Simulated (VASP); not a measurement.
Level of theory: PBE GGA, VASP's PBE PAW potentials (set 64) (plane waves; VASP).

A VASP calculation is set up with these files.

KPOINTS:
```
Automatic mesh
0
Gamma
4 4 6
0 0 0
```

**POSCAR**
```
ZnF2
1.0
  4.7911390238   0.0000000000   0.0000000000
  0.0000000000   4.7911390238   0.0000000000
  0.0000000000   0.0000000000   3.1940738420
Zn F
2 4
Cart
  0.0000000000   0.0000000000   3.1940738420
  2.3955695119   2.3955695119   1.5970369210
  1.4529569870   1.4529569870   0.0000000000
  3.8485264989   0.9426125249   1.5970369210
  0.9426125249   3.8485264989   1.5970369210
  3.3381820368   3.3381820368   0.0000000000
```

### INCAR
```
SYSTEM = ZnF2
PREC = Accurate
ENCUT = 520
EDIFF = 1E-6
NELM = 100
ALGO = Normal
LREAL = .FALSE.
LASPH = .TRUE.
ISMEAR = 0
SIGMA = 0.05
GGA = PE
LMAXMIX = 4
LWAVE = .FALSE.
LCHARG = .FALSE.
IBRION = 2
ISIF = 3
NSW = 60
EDIFFG = -0.02
```

POTCAR, in this order: Zn F (PBE.64 set). Program: vasp_std.

What VASP printed:

### OSZICAR
```
       N       E                     dE             d eps       ncg     rms          rms(c)
DAV:   1     0.602996749927E+03    0.60300E+03   -0.27788E+04  1496   0.227E+03
DAV:   2     0.423517069362E+02   -0.56065E+03   -0.53649E+03  1650   0.538E+02
DAV:   3    -0.246691440807E+02   -0.67021E+02   -0.66634E+02  1712   0.195E+02
DAV:   4    -0.261139359817E+02   -0.14448E+01   -0.14434E+01  1684   0.313E+01
DAV:   5    -0.261277140847E+02   -0.13778E-01   -0.13777E-01  1727   0.295E+00    0.137E+01
DAV:   6    -0.231583682864E+02    0.29693E+01   -0.90316E+00  2334   0.489E+01    0.814E+00
DAV:   7    -0.232853983431E+02   -0.12703E+00   -0.23897E+00  1502   0.109E+01    0.519E+00
DAV:   8    -0.233173689015E+02   -0.31971E-01   -0.82236E-01  2329   0.189E+01    0.207E+00
DAV:   9    -0.232402904194E+02    0.77078E-01   -0.29085E-01  2556   0.164E+01    0.209E-01
DAV:  10    -0.232462027598E+02   -0.59123E-02   -0.63829E-02  2063   0.259E+00    0.266E-01
DAV:  11    -0.232454535055E+02    0.74925E-03   -0.51561E-03  2183   0.151E+00    0.863E-02
DAV:  12    -0.232455889641E+02   -0.13546E-03   -0.15281E-03  1537   0.278E-01    0.322E-02
DAV:  13    -0.232455686025E+02    0.20362E-04   -0.57644E-05  2067   0.171E-01    0.859E-03
DAV:  14    -0.232455686163E+02   -0.13735E-07   -0.15675E-05  1752   0.136E-01    0.705E-03
DAV:  15    -0.232455681288E+02    0.48741E-06   -0.96966E-06  1850   0.705E-02
   1 F= -.23245568E+02 E0= -.23245568E+02  d E =-.232456E+02
       N       E                     dE             d eps       ncg     rms          rms(c)
DAV:   1    -0.232461785431E+02   -0.60993E-03   -0.16657E-01  1488   0.325E+00    0.222E-01
DAV:   2    -0.232462337237E+02   -0.55181E-04   -0.78591E-03  1705   0.759E-01    0.103E-01
DAV:   3    -0.232460793902E+02    0.15433E-03   -0.10639E-04  2287   0.238E-01    0.505E-02
DAV:   4    -0.232460397822E+02    0.39608E-04   -0.99083E-05  2260   0.132E-01    0.694E-03
DAV:   5    -0.232460416763E+02   -0.18941E-05   -0.25785E-05  1545   0.552E-02    0.443E-03
DAV:   6    -0.232460416993E+02   -0.22963E-07   -0.94024E-07   842   0.194E-02
   2 F= -.23246042E+02 E0= -.23246042E+02  d E =-.473570E-03
       N       E                     dE             d eps       ncg     rms          rms(c)
DAV:   1    -0.232469560385E+02   -0.91436E-03   -0.60893E-01  1488   0.622E+00    0.423E-01
DAV:   2    -0.232471698577E+02   -0.21382E-03   -0.28573E-02  1691   0.146E+00    0.197E-01
DAV:   3    -0.232466048874E+02    0.56497E-03   -0.40062E-04  2267   0.445E-01    0.954E-02
DAV:   4    -0.232464636306E+02    0.14126E-03   -0.35263E-04  2254   0.249E-01    0.131E-02
DAV:   5    -0.232464708321E+02   -0.72015E-05   -0.92288E-05  1530   0.104E-01    0.845E-03
DAV:   6    -0.232464709172E+02   -0.85060E-07   -0.35772E-06  1392   0.372E-02
   3 F= -.23246471E+02 E0= -.23246471E+02  d E =-.902788E-03
```

**OUTCAR**
```
------------------------ aborting loop because EDIFF is reached ----------------------------------------
  FORCE on cell =-STRESS in cart. coord.  units (eV):
  Direction    XX          YY          ZZ          XY          YZ          ZX
  --------------------------------------------------------------------------------------
  Total       -0.0197311     -0.0197311     -0.0563620      0.0000000      0.0000000      0.0000000
  in kB       -0.4302618     -0.4302618     -1.2290480      0.0000000      0.0000000      0.0000000
  external PRESSURE =      -0.6965238 kB  Pullay stress =       0.0000000 kB
  volume of cell :       73.47
      direct lattice vectors                 reciprocal lattice vectors
     4.801280450 -0.000000000  0.000000000     0.208277773  0.000000000  0.000000000
    -0.000000000  4.801280450  0.000000000     0.000000000  0.208277773  0.000000000
     0.000000000  0.000000000  3.187234078     0.000000000  0.000000000  0.313751665
 POSITION                                       TOTAL-FORCE (eV/Angst)
 -----------------------------------------------------------------------------------
     -0.00000      0.00000      0.00000        -0.000000      0.000000     -0.000000
      2.40064      2.40064      1.59362        -0.000000      0.000000     -0.000000
      1.46038      1.46038      0.00000         0.002646      0.002646      0.000000
      3.86102      0.94026      1.59362         0.002646     -0.002646     -0.000000
      0.94026      3.86102      1.59362        -0.002646      0.002646     -0.000000
      3.34090      3.34090      0.00000        -0.002646     -0.002646     -0.000000
 -----------------------------------------------------------------------------------
    total drift:                                0.000000      0.000000     -0.000000
  FREE ENERGIE OF THE ION-ELECTRON SYSTEM (eV)
  ---------------------------------------------------
  free  energy   TOTEN  =       -23.2464709172 eV

  energy  without entropy=      -23.2464709172  energy(sigma->0) =      -23.24647092

 reached required accuracy - stopping structural energy minimisation
```
(Selected blocks of OUTCAR.)

CONTCAR:
```
ZnF2
   1.00000000000000
     4.8012804495682140   -0.0000000000000000    0.0000000000000000
    -0.0000000000000000    4.8012804495682140    0.0000000000000000
     0.0000000000000000    0.0000000000000000    3.1872340784091260
  Zn              F
     2     4
Direct
     0.0000000000000000    0.0000000000000000    0.0000000000000000
     0.5000000000000000    0.5000000000000000    0.5000000000000000
     0.3041650264640063    0.3041650264640063    0.0000000000000000
     0.8041650264640062    0.1958349735359937    0.5000000000000000
     0.1958349735359937    0.8041650264640062    0.5000000000000000
     0.6958349735359938    0.6958349735359938    0.0000000000000000
```

File OUTCAR:
```
 val. band max:       -1.7477339917   @ k =   0.0000   0.0000   0.0000

 cond. band min:       1.6867972072   @ k =   0.0000   0.0000   0.0000


 Fermi energy:        -1.5102875613

 k-point     1 :       0.0000    0.0000    0.0000
  band No.  band energies     occupation
      1     -23.1148      2.00000
      2     -22.4407      2.00000
      3     -22.4407      2.00000
      4     -22.4156      2.00000
      5      -7.4252      2.00000
      6      -6.6729      2.00000
      7      -5.9848      2.00000
      8      -5.9848      2.00000
      9      -5.8344      2.00000
     10      -4.7012      2.00000
     11      -4.6808      2.00000
     12      -4.6808      2.00000
     13      -4.6404      2.00000
     14      -4.5968      2.00000
     15      -4.5968      2.00000
     16      -4.5605      2.00000
     17      -4.5347      2.00000
     18      -4.1889      2.00000
     19      -3.4762      2.00000
     20      -3.2131      2.00000
     21      -2.9587      2.00000
     22      -2.9587      2.00000
     23      -2.6211      2.00000
     24      -1.9924      2.00000
     25      -1.9924      2.00000
     26      -1.7477      2.00000
     27       1.6868      0.00000
     28       7.2475      0.00000
     29       7.9034      0.00000
     30       7.9034      0.00000
     31      11.6516      0.00000

 k-point     2 :       0.2500    0.0000    0.0000
  band No.  band energies     occupation
      1     -23.0335      2.00000
      2     -22.5916      2.00000
      3     -22.4241      2.00000
      4     -22.3718      2.00000
      5      -7.1556      2.00000
      6      -6.5826      2.00000
      7      -5.9728      2.00000
      8      -5.9662      2.00000
      9      -5.6844      2.00000
     10      -5.2819      2.00000
     11      -5.2668      2.00000
     12      -4.8491      2.00000
     13      -4.7833      2.00000
     14      -4.7042      2.00000
     15      -4.3917      2.00000
     16      -4.3428      2.00000
     17      -4.1502      2.00000
...
```

The compound is ZnF2 in the rutile structure. This run relaxes it. Symmetry was kept, so distortions that lower it aren't found. The start is the result of an earlier pass.
